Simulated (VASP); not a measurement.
All values below come from PBEsol GGA, VASP's PBE PAW potentials (set 64) (plane waves; VASP 6.6.1).

VASP ran on this input.

**INCAR**
```
! general
SYSTEM  = WAl
PREC    = Accurate
ENCUT   = 400
LREAL   = .FALSE.
LASPH   = .TRUE.
ICHARG  = 11

! electronic loop
EDIFF   = 1E-7
NELM    = 100
ALGO    = Normal
LMAXMIX = 6

! smearing
ISMEAR  = 0
SIGMA   = 0.05

! functional
GGA     = PS

! output
LWAVE   = .FALSE.
LCHARG  = .FALSE.
LORBIT  = 11
```

KPOINTS:
```
k-points along high-symmetry lines
10
Line-mode
Reciprocal
  0.000000   0.000000   0.000000 ! GAMMA
  0.500000   0.000000   0.000000 ! M

  0.500000   0.000000   0.000000 ! M
  0.333333   0.333333   0.000000 ! K

  0.333333   0.333333   0.000000 ! K
  0.000000   0.000000   0.000000 ! GAMMA

  0.000000   0.000000   0.000000 ! GAMMA
  0.000000   0.000000   0.500000 ! A

  0.000000   0.000000   0.500000 ! A
  0.500000   0.000000   0.500000 ! L

  0.500000   0.000000   0.500000 ! L
  0.333333   0.333333   0.500000 ! H

  0.333333   0.333333   0.500000 ! H
  0.000000   0.000000   0.500000 ! A

  0.500000   0.000000   0.500000 ! L
  0.500000   0.000000   0.000000 ! M

  0.333333   0.333333   0.500000 ! H
  0.333333   0.333333   0.000000 ! K
```

**POSCAR**
```
WAl
1
    2.8276659865     0.0000000000     0.0000000000
   -1.4138329932     2.4488306086    -0.0000000000
   -0.0000000000    -0.0000000000     8.8362482676
W Al
2 2
Direct
  0.0000000000   0.0000000000   0.0000000000
  0.0000000000   0.0000000000   0.5000000000
  0.3333330000   0.6666670000   0.2500000000
  0.6666670000   0.3333330000   0.7500000000
```

POTCAR, in this order: W_sv Al (PBE.64 set). Program: vasp_std. Read from the step before: CHGCAR.

What VASP printed:

### OUTCAR
```
 ion  position               nearest neighbor table
   1  0.000  0.000  0.000-   3 2.75   4 2.75   4 2.75   3 2.75   4 2.75   3 2.75
   2  0.000  0.000  0.500-   3 2.75   4 2.75   4 2.75   3 2.75   4 2.75   3 2.75
   3  0.333  0.667  0.250-   1 2.75   2 2.75   1 2.75   2 2.75   1 2.75   2 2.75
   4  0.667  0.333  0.750-   1 2.75   2 2.75   1 2.75   2 2.75   1 2.75   2 2.75
  LATTYP: Found a hexagonal cell.
 ALAT       =     2.8276659865
 C/A-ratio  =     3.1249264622
 Subroutine PRICEL returns:
 Original cell was already a primitive cell.
 Subroutine GETGRP returns: Found 24 space group operations
The static configuration has the point symmetry D_3d.
 The point group associated with its full space group is D_6h.
The dynamic configuration has the point symmetry D_3d.
 Subroutine INISYM returns: Found 24 space group operations
   k-points           NKPTS =     90   k-points in BZ     NKDIM =     90   number of bands    NBANDS=     21
   number of dos      NEDOS =    301   number of ions     NIONS =      4
   total plane-waves  NPLWV =  19440
   dimension x,y,z NGX =    18 NGY =   18 NGZ =   60
   dimension x,y,z NGXF=    36 NGYF=   36 NGZF=  120
   ions per type =               2   2
   PREC   = accura    normal or accurate (medium, high low for compatibility)
   ISTART =      0    job   : 0-new  1-cont  2-samecut
   ICHARG =     11    charge: 1-file 2-atom 10-const
   ISPIN  =      1    spin polarized calculation?
...
```

**OSZICAR**
```
       N       E                     dE             d eps       ncg     rms          rms(c)
DAV:   1     0.264917618398E+03    0.26492E+03   -0.16275E+04  3980   0.141E+03
DAV:   2    -0.251434614469E+02   -0.29006E+03   -0.28306E+03  4204   0.421E+02
DAV:   3    -0.361269229109E+02   -0.10983E+02   -0.10387E+02  4747   0.747E+01
DAV:   4    -0.363511078712E+02   -0.22418E+00   -0.22008E+00  4437   0.105E+01
DAV:   5    -0.363565169055E+02   -0.54090E-02   -0.53761E-02  4759   0.153E+00
DAV:   6    -0.363566721994E+02   -0.15529E-03   -0.15522E-03  4540   0.263E-01
DAV:   7    -0.363566797146E+02   -0.75152E-05   -0.75133E-05  4872   0.508E-02
DAV:   8    -0.363566801771E+02   -0.46248E-06   -0.46280E-06  4234   0.105E-02
DAV:   9    -0.363566802160E+02   -0.38926E-07   -0.39320E-07  3413   0.245E-03
   1 F= -.36356680E+02 E0= -.36350155E+02  d E =-.130512E-01
```

File OUTCAR:
```
 val. band max:        9.6431253845   @ k =   0.2963   0.2963   0.0000

 cond. band min:       9.6738802501   @ k =   0.2593   0.2593   0.0000



 k-point     1 :       0.0000    0.0000    0.0000
  band No.  band energies     occupation
      1     -63.8781      2.00000
      2     -63.8780      2.00000
      3     -28.2926      2.00000
      4     -28.2838      2.00000
      5     -27.5479      2.00000
      6     -27.5479      2.00000
      7     -27.5478      2.00000
      8     -27.5478      2.00000
      9      -0.7336      2.00000
     10       1.2374      2.00000
     11       2.0349      2.00000
     12       4.8516      2.00000
     13       7.4645      2.00000
     14       7.8865      2.00000
     15       9.5968      1.81337
     16       9.5968      1.81336
     17       9.6216      1.46529
     18       9.6216      1.46527
     19      12.1851      0.00000
     20      12.1851      0.00000
     21      12.4236      0.00000

 k-point     2 :       0.0556    0.0000    0.0000
  band No.  band energies     occupation
      1     -63.8758      2.00000
      2     -63.8757      2.00000
      3     -28.2881      2.00000
      4     -28.2794      2.00000
      5     -27.5784      2.00000
      6     -27.5782      2.00000
      7     -27.5549      2.00000
      8     -27.5547      2.00000
      9      -0.6427      2.00000
     10       1.2927      2.00000
     11       2.1575      2.00000
     12       4.9660      2.00000
     13       7.5279      2.00000
     14       7.8054      2.00000
     15       9.4614      2.00000
     16       9.5040      1.99992
     17       9.7073      0.07099
     18       9.7330      0.01133
     19      11.9302      0.00000
     20      12.1276      0.00000
     21      12.3917      0.00000

 k-point     3 :       0.1111    0.0000    0.0000
  band No.  band energies     occupation
      1     -63.8689      2.00000
      2     -63.8689      2.00000
      3     -28.2751      2.00000
      4     -28.2668      2.00000
...
```

This is a metal: the printed "val. band max" and "cond. band min" are only sampled levels on either side of the Fermi level, not the edges of a gap. The density is held fixed in this step, so its total energy and stress have no physical meaning. Unless said otherwise, spin-orbit coupling is left out, though it shifts the bands of the heavy elements here.

The structure was generated: WAl was put into the NiAs type type (P6_3/mmc), which need not be its known phase. It was relaxed first, which changed the volume by -45 %.
